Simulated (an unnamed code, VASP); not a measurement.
# Cross-check of H50C21S3O7 between VASP and the unnamed code, part 2 of 2

Wanted: the spread between two codes on one cell, functional and k mesh. The cell is taken from a series of runs on this material, whose earlier steps may have relaxed, scaled, displaced or heated it; both programs get it as it stands.

VASP 6.6.1 and the unnamed code.

So far: The structure; the unnamed code: single point, PBE with D3(BJ), pair 1; VASP: single point, PBE with D3(BJ), pair 1; Differences.

## Step 5: unnamed code: single point, PBE with D3(BJ), pair 2

Level of this step: the unnamed code beside VASP: Kohn-Sham DFT, plane waves, PBE with D3(BJ) (unnamed code).

With cell and atoms fixed, the geometry can't cause a difference; cores, projectors, grids and the points listed under the comparison can.

The cell is taken from a series of runs on this material, whose earlier steps may have relaxed, scaled, displaced or heated it; both programs get it as it stands.

The input, input.yaml:

```yaml
crystal:
  lattice:
    - [8.57364, 0.0, 0.0]
    - [0.0, 8.57364, 0.0]
    - [0.0, 0.0, 21.34624]
  atoms:
    - { symbol: C, position: [0.48346, 0.34049, 0.49957] }
    - { symbol: C, position: [0.5305, 0.48289, 0.53641] }
    - { symbol: S, position: [0.7217, 0.46034, 0.57362] }
    - { symbol: C, position: [0.74374, 0.6469, 0.61552] }
    - { symbol: C, position: [0.90605, 0.66696, 0.64599] }
    - { symbol: C, position: [0.70387, 0.30722, 0.63044] }
    - { symbol: C, position: [0.84385, 0.18616, 0.6339] }
    - { symbol: H, position: [0.55561, 0.33505, 0.45564] }
    - { symbol: H, position: [0.48093, 0.22739, 0.52004] }
    - { symbol: H, position: [0.35565, 0.35411, 0.48399] }
    - { symbol: H, position: [0.55868, 0.60294, 0.51335] }
    - { symbol: H, position: [0.44832, 0.52225, 0.57196] }
    - { symbol: H, position: [0.64948, 0.62887, 0.64864] }
    - { symbol: H, position: [0.71326, 0.72902, 0.57519] }
    - { symbol: H, position: [0.98275, 0.7763, 0.63346] }
    - { symbol: H, position: [0.97383, 0.56837, 0.64421] }
    - { symbol: H, position: [0.89574, 0.69491, 0.69456] }
    - { symbol: H, position: [0.67771, 0.34943, 0.67579] }
    - { symbol: H, position: [0.60277, 0.23952, 0.61283] }
    - { symbol: H, position: [0.95488, 0.24081, 0.63416] }
    - { symbol: H, position: [0.8568, 0.11783, 0.5915] }
    - { symbol: H, position: [0.83084, 0.10485, 0.67411] }
    - { symbol: C, position: [0.38084, 0.95699, 0.9433] }
    - { symbol: C, position: [0.41176, 0.78355, 0.9456] }
    - { symbol: S, position: [0.28818, 0.68186, 0.99718] }
    - { symbol: C, position: [0.30459, 0.47456, 0.98555] }
    - { symbol: C, position: [0.2383, 0.40515, 0.92786] }
    - { symbol: C, position: [0.09064, 0.72541, 0.98317] }
    - { symbol: C, position: [0.99811, 0.63565, 0.03601] }
    - { symbol: H, position: [0.30724, 0.97384, 0.9048] }
    - { symbol: H, position: [0.4842, 0.02792, 0.94584] }
    - { symbol: H, position: [0.32994, 0.9876, 0.99033] }
    - { symbol: H, position: [0.53064, 0.74556, 0.96509] }
    - { symbol: H, position: [0.41209, 0.74712, 0.89187] }
    - { symbol: H, position: [0.4265, 0.45318, 0.98304] }
    - { symbol: H, position: [0.2497, 0.42883, 0.02667] }
    - { symbol: H, position: [0.28121, 0.43508, 0.88022] }
    - { symbol: H, position: [0.21913, 0.2736, 0.93318] }
    - { symbol: H, position: [0.1063, 0.42649, 0.92853] }
    - { symbol: H, position: [0.08536, 0.84939, 0.98773] }
    - { symbol: H, position: [0.03951, 0.68978, 0.94107] }
    - { symbol: H, position: [0.89619, 0.70963, 0.04235] }
    - { symbol: H, position: [0.97465, 0.51535, 0.02527] }
    - { symbol: H, position: [0.0646, 0.64346, 0.08159] }
    - { symbol: C, position: [0.51911, 0.98956, 0.77463] }
    - { symbol: C, position: [0.58343, 0.11521, 0.82062] }
    - { symbol: S, position: [0.74758, 0.23787, 0.79449] }
    - { symbol: C, position: [0.70166, 0.40424, 0.8462] }
    - { symbol: C, position: [0.57333, 0.49602, 0.81819] }
    - { symbol: C, position: [0.91576, 0.13801, 0.82984] }
    - { symbol: C, position: [0.0738, 0.19666, 0.79986] }
    - { symbol: H, position: [0.56072, 0.00224, 0.72623] }
    - { symbol: H, position: [0.39085, 0.99615, 0.77418] }
    - { symbol: H, position: [0.53451, 0.87009, 0.78995] }
    - { symbol: H, position: [0.4869, 0.1981, 0.82974] }
    - { symbol: H, position: [0.61652, 0.06337, 0.86704] }
    - { symbol: H, position: [0.66541, 0.34077, 0.89046] }
    - { symbol: H, position: [0.8028, 0.47642, 0.85805] }
    - { symbol: H, position: [0.50808, 0.56549, 0.85318] }
    - { symbol: H, position: [0.64405, 0.56613, 0.7891] }
    - { symbol: H, position: [0.49602, 0.4235, 0.78766] }
    - { symbol: H, position: [0.8824, 0.01771, 0.81583] }
    - { symbol: H, position: [0.91112, 0.14152, 0.87787] }
    - { symbol: H, position: [0.07998, 0.32228, 0.78897] }
    - { symbol: H, position: [0.07325, 0.12101, 0.75964] }
    - { symbol: H, position: [0.1767, 0.15964, 0.8283] }
    - { symbol: O, position: [0.59647, 0.90112, 0.53678] }
    - { symbol: C, position: [0.51862, 0.94183, 0.58755] }
    - { symbol: O, position: [0.54321, 0.89348, 0.64196] }
    - { symbol: H, position: [0.42519, 0.03306, 0.58285] }
    - { symbol: O, position: [0.19209, 0.73134, 0.8405] }
    - { symbol: C, position: [0.12721, 0.74557, 0.78843] }
    - { symbol: O, position: [0.00805, 0.83766, 0.77628] }
    - { symbol: H, position: [0.16269, 0.65401, 0.75012] }
    - { symbol: O, position: [0.95119, 0.03601, 0.0155] }
    - { symbol: C, position: [0.80938, 0.0176, 0.00213] }
    - { symbol: O, position: [0.74004, 0.99671, 0.9509] }
    - { symbol: H, position: [0.72813, 0.01735, 0.04354] }
    - { symbol: O, position: [0.77393, 0.7614, 0.88088] }
    - { symbol: H, position: [0.76766, 0.83971, 0.9127] }
    - { symbol: H, position: [0.84688, 0.78773, 0.84838] }
kpoints:
  mp_grid: { grid: [1, 1, 1] }
hamiltonian:
  xc: pbe
  dispersion: d3bj
scf:
  occupations: { method: fermi_dirac, width: 0.025 }
output:
  forces: true
  populations: intrinsic
  dos:
    method: { smearing: { sigma: 0.08 } }
    de: 0.1
    projected: { site_lists: { C: [C], H: [H], O: [O], S: [S] } }
  eigenvalues: true
  write_density: true
  write_potential: true
  volumetric_format: npy
  elf: true
```

Launch:

```
$ dft run input.yaml --threads 4 --pin off --max-ram 8192MiB --backend cpu --events-out ev --progress --plain --runs-dir out
```

Numbers of over 12 decimals in the logs are rounded to 6 here.

What it wrote:

```text
[...]
Crystal: 81 atoms, lattice volume = 1569.105 Å³
Basis set: ecut = 420 eV, 30647 PW (Γ), exchange–correlation on 120×120×288 points (8 copies of the dense FFT grid, shifted against one another)
Bands: 178, of which v1, the nominal top of the filled ones, is band 97 counted from 1 (96 counted from 0)
Symmetry: 1 space group operations
[...]
k-points: 1
[...]
--- Band table (eV) ---
  k-point 0: bands = [... 93 lower, -2.3743, -2.3307, -2.1452, -2.0897, 0.9139, 1.0613, 1.3521, 1.4769, ... 77 higher]
--- intrinsic populations: 81 sites ---
  site symbol       q [e]
     0      C      4.5381
     1      C      4.4174
     2      S      5.2926
     3      C      4.3913
     4      C      4.5685
     5      C      4.4541
     6      C      4.5420
     7      H      0.8040
[...]
77      H      0.9500
    78      O      6.8615
    79      H      0.6276
    80      H      0.6192
  spilling = 0.000000 (of n_electrons = 194.000000)
[key lines of the parts left out:]
Free energy (F): -12746.448556 eV
Fermi energy:    -0.586628 eV
```

Run time: 8.8 s. Hardware: 4 threads of Arm Neoverse V2, shared host; peak memory 1.3 GiB.

## Step 6: VASP: single point, PBE with D3(BJ), pair 2

The same cell, functional, mesh and smearing now go to VASP, with its own data sets.

The input, INCAR:

```
SYSTEM = H50C21S3O7
PREC = Accurate
ENCUT = 520
EDIFF = 1E-06
NELM = 120
ISMEAR = -1
SIGMA = 0.025
LREAL = Auto
ALGO = Normal
GGA = PE
IVDW = 12
NBANDS = 160
LORBIT = 11
LWAVE = .FALSE.
LCHARG = .FALSE.
ISIF = 2
LASPH = .TRUE.
GGA_COMPAT = .FALSE.
EFERMI = MIDGAP
NCORE = 2
```

The input, POSCAR:

```
H50C21S3O7
1.0
    8.5736400000      0.0000000000      0.0000000000
    0.0000000000      8.5736400000      0.0000000000
    0.0000000000      0.0000000000     21.3462400000
C S H O
21 3 50 7
Direct
    0.4834600000      0.3404900000      0.4995700000
    0.5305000000      0.4828900000      0.5364100000
    0.7437400000      0.6469000000      0.6155200000
    0.9060500000      0.6669600000      0.6459900000
    0.7038700000      0.3072200000      0.6304400000
    0.8438500000      0.1861600000      0.6339000000
    0.3808400000      0.9569900000      0.9433000000
    0.4117600000      0.7835500000      0.9456000000
    0.3045900000      0.4745600000      0.9855500000
    0.2383000000      0.4051500000      0.9278600000
    0.0906400000      0.7254100000      0.9831700000
    0.9981100000      0.6356500000      0.0360100000
    0.5191100000      0.9895600000      0.7746300000
    0.5834300000      0.1152100000      0.8206200000
    0.7016600000      0.4042400000      0.8462000000
    0.5733300000      0.4960200000      0.8181900000
    0.9157600000      0.1380100000      0.8298400000
    0.0738000000      0.1966600000      0.7998600000
    0.5186200000      0.9418300000      0.5875500000
    0.1272100000      0.7455700000      0.7884300000
    0.8093800000      0.0176000000      0.0021300000
    0.7217000000      0.4603400000      0.5736200000
    0.2881800000      0.6818600000      0.9971800000
    0.7475800000      0.2378700000      0.7944900000
    0.5556100000      0.3350500000      0.4556400000
    0.4809300000      0.2273900000      0.5200400000
    0.3556500000      0.3541100000      0.4839900000
    0.5586800000      0.6029400000      0.5133500000
    0.4483200000      0.5222500000      0.5719600000
    0.6494800000      0.6288700000      0.6486400000
    0.7132600000      0.7290200000      0.5751900000
    0.9827500000      0.7763000000      0.6334600000
    0.9738300000      0.5683700000      0.6442100000
    0.8957400000      0.6949100000      0.6945600000
    0.6777100000      0.3494300000      0.6757900000
    0.6027700000      0.2395200000      0.6128300000
    0.9548800000      0.2408100000      0.6341600000
    0.8568000000      0.1178300000      0.5915000000
    0.8308400000      0.1048500000      0.6741100000
    0.3072400000      0.9738400000      0.9048000000
    0.4842000000      0.0279200000      0.9458400000
    0.3299400000      0.9876000000      0.9903300000
    0.5306400000      0.7455600000      0.9650900000
    0.4120900000      0.7471200000      0.8918700000
    0.4265000000      0.4531800000      0.9830400000
    0.2497000000      0.4288300000      0.0266700000
    0.2812100000      0.4350800000      0.8802200000
    0.2191300000      0.2736000000      0.9331800000
    0.1063000000      0.4264900000      0.9285300000
    0.0853600000      0.8493900000      0.9877300000
    0.0395100000      0.6897800000      0.9410700000
    0.8961900000      0.7096300000      0.0423500000
    0.9746500000      0.5153500000      0.0252700000
    0.0646000000      0.6434600000      0.0815900000
    0.5607200000      0.0022400000      0.7262300000
    0.3908500000      0.9961500000      0.7741800000
    0.5345100000      0.8700900000      0.7899500000
    0.4869000000      0.1981000000      0.8297400000
    0.6165200000      0.0633700000      0.8670400000
    0.6654100000      0.3407700000      0.8904600000
    0.8028000000      0.4764200000      0.8580500000
    0.5080800000      0.5654900000      0.8531800000
    0.6440500000      0.5661300000      0.7891000000
    0.4960200000      0.4235000000      0.7876600000
    0.8824000000      0.0177100000      0.8158300000
    0.9111200000      0.1415200000      0.8778700000
    0.0799800000      0.3222800000      0.7889700000
    0.0732500000      0.1210100000      0.7596400000
    0.1767000000      0.1596400000      0.8283000000
    0.4251900000      0.0330600000      0.5828500000
    0.1626900000      0.6540100000      0.7501200000
    0.7281300000      0.0173500000      0.0435400000
    0.7676600000      0.8397100000      0.9127000000
    0.8468800000      0.7877300000      0.8483800000
    0.5964700000      0.9011200000      0.5367800000
    0.5432100000      0.8934800000      0.6419600000
    0.1920900000      0.7313400000      0.8405000000
    0.0080500000      0.8376600000      0.7762800000
    0.9511900000      0.0360100000      0.0155000000
    0.7400400000      0.9967100000      0.9509000000
    0.7739300000      0.7614000000      0.8808800000
```

The input, KPOINTS:

```
Automatic mesh
0
Gamma
1 1 1
0 0 0
```

Potentials, in the order of the species: C, S, H and O (PBE family, release 64).

Launch:

```
$ mpirun -np 8 vasp_gam
```

What it wrote:

```text
[... set-up lines as in an earlier step ...]
 entering main loop
       N       E                     dE             d eps       ncg     rms          rms(c)
DAV:   1     0.146929958871E+04    0.14693E+04   -0.85540E+04   328   0.101E+03
DAV:   2    -0.238538197053E+03   -0.17078E+04   -0.16262E+04   416   0.239E+02
DAV:   3    -0.468010136121E+03   -0.22947E+03   -0.22758E+03   416   0.901E+01
DAV:   4    -0.474969050368E+03   -0.69589E+01   -0.69263E+01   432   0.184E+01
[...]
DAV:  25    -0.428678409150E+03   -0.18412E-05   -0.11461E-07   288   0.750E-04    0.315E-04
DAV:  26    -0.428678410202E+03   -0.10520E-05   -0.41851E-08   296   0.386E-04    0.179E-04
DAV:  27    -0.428678411139E+03   -0.93652E-06   -0.39825E-08   288   0.327E-04
   1 F= -.43221714E+03 E0= -.43221714E+03  d E =0.000000E+00
```

Parts of OUTCAR (step 6):

```text
  FREE ENERGIE OF THE ION-ELECTRON SYSTEM (eV)
  ---------------------------------------------------
  free  energy   TOTEN  =      -432.2171401895 eV

  energy  without entropy=     -432.2171401895  energy(sigma->0) =     -432.21714019

[... 1 part as in an earlier step ...]
```

## Step 7: Comparison

Both answers:

| quantity | unnamed code | VASP | difference |
| --- | --- | --- | --- |
| gap on the k mesh (eV) | 3.004 | 3.032 | -0.029 |

Forces on 10 of the 81 atoms, those with the largest forces and the largest differences (eV/Å; atoms numbered as in POSCAR):

| atom | unnamed code x, y, z | VASP x, y, z |
| --- | --- | --- |
| C1 | -1.174, 1.495, -2.615 | -1.167, 1.484, -2.610 |
| C4 | -0.610, 3.384, -0.515 | -0.607, 3.370, -0.518 |
| C7 | -0.020, -0.503, 3.403 | -0.017, -0.479, 3.383 |
| C8 | 2.667, -1.170, -2.897 | 2.625, -1.221, -2.846 |
| C10 | -3.662, -1.688, -0.835 | -3.645, -1.684, -0.848 |
| C15 | -0.053, -2.086, 2.268 | -0.018, -2.136, 2.241 |
| H66 | -0.436, 0.361, 2.760 | -0.437, 0.364, 2.764 |
| O76 | -0.298, 0.160, -0.092 | -0.243, 0.045, 0.247 |
| O77 | 0.467, 0.024, -0.216 | 0.634, -0.017, 0.107 |
| O79 | -0.414, 0.032, -0.731 | -0.101, 0.074, -0.648 |

The forces differ by 62 meV/Å r.m.s., which is 6.3 % of the r.m.s. force of 0.992 eV/Å (both taken over all components). A gap on the mesh is an upper bound, since the band edges may lie between its points. Where the cell holds vacuum, a pressure given here is an average over it and none of the material.

## Step 8: Summary of results

| Property | Result |
| --- | --- |
| r.m.s. force difference (single point, PBE with D3(BJ), pair 1) | 6.8 % of the r.m.s. force |
| r.m.s. force difference (single point, PBE with D3(BJ), pair 2) | 6.3 % of the r.m.s. force |

**Reading.** The r.m.s. force difference is 6.8 % of the r.m.s. force (single point, PBE with D3(BJ), pair 1), beyond the 3 % picked in this series as the mark of a large difference. What causes the difference of the single point, PBE with D3(BJ), pair 1 pair stays open here. What causes the difference of the single point, PBE with D3(BJ), pair 2 pair stays open here. Such differences can come from data sets, numerical settings and the points named under the comparisons, not from the functional's error against experiment.

[Lines on the potential files, build, host, timing and source positions are cut from VASP's logs without a mark.]

[Logs are printed without paths, hosts, clocks, repeated set-up lines and the standing remarks that a program may print on its own settings, such as how far it seeks lower states.]

[Hosts, paths, dates, database ids (printed as entryN), source tags and the programs' standing remarks are cut or masked in the printed files.]

[VASP runs that did not converge can be left out without a line of their own.]
